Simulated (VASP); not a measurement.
Input:

```xyz
2
Lattice="3.9625 0.0000 0.0000 0.0000 3.9625 0.0000 0.0000 0.0000 3.9625" Properties=species:S:1:pos:R:3 pbc="T T T"
Tl     0.0000     0.0000     0.0000
Br     1.9813     1.9813     1.9813
```

Method: optB86b-vdW, VASP's PBE PAW potentials (set 64) (plane waves; VASP 6.6.1). Numerical set-up: 520 eV cut-off, 7×7×7 Γ-centred mesh, Gaussian smearing of 0.050 eV, potentials Tl_d Br.

### Question
What does the run give for the energy per atom (σ→0)?

### Answer

- energy per atom (σ→0): -0.441 eV/atom

The compound is TlBr in the CsCl type structure. It was relaxed first.
